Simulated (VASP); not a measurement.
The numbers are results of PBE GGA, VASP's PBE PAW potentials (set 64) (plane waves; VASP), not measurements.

Input for VASP

### POSCAR
```
RuSi
1
    4.7315313841     0.0000000000     0.0000000000
   -0.0000000000     4.7315313841     0.0000000000
   -0.0000000000     0.0000000000     4.7315313841
Si Ru
4 4
Direct
  0.1623343234   0.3376656766   0.6623343234
  0.6623343234   0.1623343234   0.3376656766
  0.8376656766   0.8376656766   0.8376656766
  0.3376656766   0.6623343234   0.1623343234
  0.8704802812   0.6295197188   0.3704802812
  0.3704802812   0.8704802812   0.6295197188
  0.1295197188   0.1295197188   0.1295197188
  0.6295197188   0.3704802812   0.8704802812
```

### KPOINTS
```
k-points along high-symmetry lines
12
Line-mode
Reciprocal
  0.000000   0.000000   0.000000 ! GAMMA
  0.000000   0.500000   0.000000 ! X

  0.000000   0.500000   0.000000 ! X
  0.500000   0.500000   0.000000 ! M

  0.500000   0.500000   0.000000 ! M
  0.000000   0.000000   0.000000 ! GAMMA

  0.000000   0.000000   0.000000 ! GAMMA
  0.500000   0.500000   0.500000 ! R

  0.500000   0.500000   0.500000 ! R
  0.000000   0.500000   0.000000 ! X

  0.500000   0.500000   0.500000 ! R
  0.500000   0.500000   0.000000 ! M

  0.500000   0.500000   0.000000 ! M
  0.500000   0.000000   0.000000 ! X_1
```

### INCAR
```
# general
SYSTEM   =  RuSi
PREC     =  Accurate
ENCUT    =  400
LREAL    =  .False.
LASPH    =  .True.
ICHARG   =  11

# electronic loop
EDIFF    =  1E-7
NELM     =  100
ALGO     =  Normal
LMAXMIX  =  4

# smearing
ISMEAR   =  0
SIGMA    =  0.05

# functional
GGA      =  PE

# output
LWAVE    =  .False.
LCHARG   =  .False.
LORBIT   =  11
```

POTCAR, in this order: Si Ru_pv (PBE.64 set). Program: vasp_std. Read from the step before: CHGCAR.

Output

File OUTCAR:
```
 ion  position               nearest neighbor table
   1  0.162  0.338  0.662-   5 2.39   6 2.42   7 2.42   8 2.42   6 2.71   7 2.71   8 2.71   2 2.94
                             4 2.94   3 2.94   3 2.94   2 2.94   4 2.94
   2  0.662  0.162  0.338-   6 2.39   5 2.42   8 2.42   7 2.42   8 2.71   5 2.71   7 2.71   1 2.94
                             3 2.94   4 2.94   3 2.94   1 2.94   4 2.94
   3  0.838  0.838  0.838-   7 2.39   5 2.42   8 2.42   6 2.42   8 2.71   5 2.71   6 2.71   2 2.94
                             4 2.94   1 2.94   2 2.94   1 2.94   4 2.94
   4  0.338  0.662  0.162-   8 2.39   7 2.42   6 2.42   5 2.42   5 2.71   6 2.71   7 2.71   1 2.94
                             1 2.94   2 2.94   2 2.94   3 2.94   3 2.94
   5  0.870  0.630  0.370-   1 2.39   2 2.42   3 2.42   4 2.42   2 2.71   3 2.71   4 2.71   7 2.90
                             8 2.90   7 2.90   8 2.90   6 2.90   6 2.90
   6  0.370  0.870  0.630-   2 2.39   1 2.42   4 2.42   3 2.42   4 2.71   1 2.71   3 2.71   7 2.90
                             7 2.90   8 2.90   8 2.90   5 2.90   5 2.90
   7  0.130  0.130  0.130-   3 2.39   1 2.42   4 2.42   2 2.42   4 2.71   1 2.71   2 2.71   5 2.90
                             6 2.90   6 2.90   5 2.90   8 2.90   8 2.90
   8  0.630  0.370  0.870-   4 2.39   3 2.42   2 2.42   1 2.42   1 2.71   2 2.71   3 2.71   5 2.90
                             5 2.90   6 2.90   6 2.90   7 2.90   7 2.90
  LATTYP: Found a simple cubic cell.
 ALAT       =     4.7315313841
 Subroutine PRICEL returns:
 Original cell was already a primitive cell.
 Subroutine GETGRP returns: Found 12 space group operations
The static configuration has the point symmetry C_3 .
 The point group associated with its full space group is T   .
The dynamic configuration has the point symmetry C_3 .
 Subroutine INISYM returns: Found 12 space group operations
   k-points           NKPTS =     84   k-points in BZ     NKDIM =     84   number of bands    NBANDS=     43
   number of dos      NEDOS =    301   number of ions     NIONS =      8
   total plane-waves  NPLWV =  32768
   dimension x,y,z NGX =    32 NGY =   32 NGZ =   32
   dimension x,y,z NGXF=    64 NGYF=   64 NGZF=   64
   ions per type =               4   4
   PREC   = accura    normal or accurate (medium, high low for compatibility)
   ISTART =      0    job   : 0-new  1-cont  2-samecut
   ICHARG =     11    charge: 1-file 2-atom 10-const
   ISPIN  =      1    spin polarized calculation?
   LNONCOLLINEAR =      F non collinear calculations
   LSORBIT =      F    spin-orbit coupling
   INIWAV =      1    electr: 0-lowe 1-rand  2-diag
   ENCUT  =  400.0 eV  29.40 Ry    5.42 a.u.   7.72  7.72  7.72*2*pi/ulx,y,z
   NELM   =    100;   NELMIN=  2; NELMDL= -5     # of ELM steps
   EDIFF  = 0.1E-06   stopping-criterion for ELM
   LREAL  =      F    real-space projection
   NLSPLINE    = F    spline interpolate recip. space projectors
   LMAXMIX     =    4 max onsite mixed and CHGCAR
   VOSKOWN=      0    Vosko Wilk Nusair interpolation
   EDIFFG = 0.1E-05   stopping-criterion for IOM
   NSW    =      0    number of steps for IOM
   NBLOCK =      1;   KBLOCK =      1    inner block; outer block
   IBRION =     -1    ionic relax: 0-MD 1-quasi-New 2-CG
   NFREE  =      0    steps in history (QN), initial steepest desc. (CG)
   ISIF   =      2    stress and relaxation
   ISYM   =      2    0-nonsym 1-usesym 2-fastsym
   TEIN   =    0.0    initial temperature
   TEBEG  =    0.0;   TEEND  =   0.0 temperature during run
   SMASS  =  -3.00    Nose mass-parameter (am)
   PSTRESS=    0.0 pullay stress
   NELECT =      72.0000    total number of electrons
   EFERMI =   0.00;   METHOD = LEGACY
   ISMEAR =     0;   SIGMA  =   0.05  broadening in eV -4-tet -1-fermi 0-gaus
   IALGO  =     38    algorithm
   LDIAG  =      T    sub-space diagonalisation (order eigenvalues)
   IMIX   =      4    mixing-type and parameters
     AMIX     =   0.40;   BMIX     =  1.00
     AMIX_MAG =   1.60;   BMIX_MAG =  1.00
     AMIN     =   0.10
   GGA     = PE    functional components
   VOSKOWN =     0    Vosko Wilk Nusair interpolation
   LHFCALC =     F    Hartree Fock is set to
   LHFONE  =     F    Hartree Fock one center treatment
   AEXX    =    0.0000 exact exchange contribution
   IVDW    =     0    specifies the selected vdW correction
   LEPSILON=     F    determine dielectric tensor
   LRPA    =     F    only Hartree local field effects (RPA)
  energy-cutoff  :      400.00
...
```

**OSZICAR**
```
       N       E                     dE             d eps       ncg     rms          rms(c)
DAV:   1     0.626180461499E+03    0.62618E+03   -0.36266E+04  7984   0.140E+03
DAV:   2    -0.319219968015E+02   -0.65810E+03   -0.64211E+03  7726   0.435E+02
DAV:   3    -0.628753178169E+02   -0.30953E+02   -0.30196E+02  8672   0.850E+01
DAV:   4    -0.635780732450E+02   -0.70276E+00   -0.70075E+00  8501   0.115E+01
DAV:   5    -0.635945818111E+02   -0.16509E-01   -0.16505E-01  9829   0.176E+00
DAV:   6    -0.635949121297E+02   -0.33032E-03   -0.33031E-03  8813   0.223E-01
DAV:   7    -0.635949222421E+02   -0.10112E-04   -0.10112E-04 10020   0.325E-02
DAV:   8    -0.635949223207E+02   -0.78648E-07   -0.78456E-07  7394   0.342E-03
   1 F= -.63594922E+02 E0= -.63594919E+02  d E =-.593487E-05
```

**OUTCAR**
```
 val. band max:       12.0287325886   @ k =   0.0000   0.2273   0.0000

 cond. band min:      12.2502323669   @ k =   0.2727   0.2727   0.0000



 k-point     1 :       0.0000    0.0000    0.0000
  band No.  band energies     occupation
      1     -30.8941      2.00000
      2     -30.8941      2.00000
      3     -30.8941      2.00000
      4     -30.7264      2.00000
      5     -30.7026      2.00000
      6     -30.7026      2.00000
      7     -30.7026      2.00000
      8     -30.5536      2.00000
      9     -30.5536      2.00000
     10     -30.4946      2.00000
     11     -30.4946      2.00000
     12     -30.4946      2.00000
     13      -0.3474      2.00000
     14       3.7541      2.00000
     15       3.7541      2.00000
     16       3.7541      2.00000
     17       6.7085      2.00000
     18       6.7085      2.00000
     19       6.7085      2.00000
     20       7.5261      2.00000
     21       7.5959      2.00000
     22       7.5959      2.00000
     23       7.5959      2.00000
     24       8.4083      2.00000
     25       8.4083      2.00000
     26       8.4083      2.00000
     27       8.4119      2.00000
     28       8.4119      2.00000
     29       9.6829      2.00000
     30       9.6829      2.00000
     31       9.6829      2.00000
     32      11.5507      2.00000
     33      11.5507      2.00000
     34      11.5507      2.00000
     35      11.7314      2.00000
     36      11.7314      2.00000
     37      13.0355      0.00000
     38      13.0355      0.00000
     39      13.0355      0.00000
     40      15.1237      0.00000
     41      15.1237      0.00000
     42      15.1237      0.00000
     43      16.4446      0.00000

 k-point     2 :       0.0000    0.0455    0.0000
  band No.  band energies     occupation
      1     -30.9006      2.00000
      2     -30.8944      2.00000
      3     -30.8867      2.00000
      4     -30.7270      2.00000
      5     -30.7117      2.00000
      6     -30.7032      2.00000
...
```

The density is held fixed in this step, so its total energy and stress have no physical meaning.

The compound is RuSi in the B20 structure. It was relaxed first.
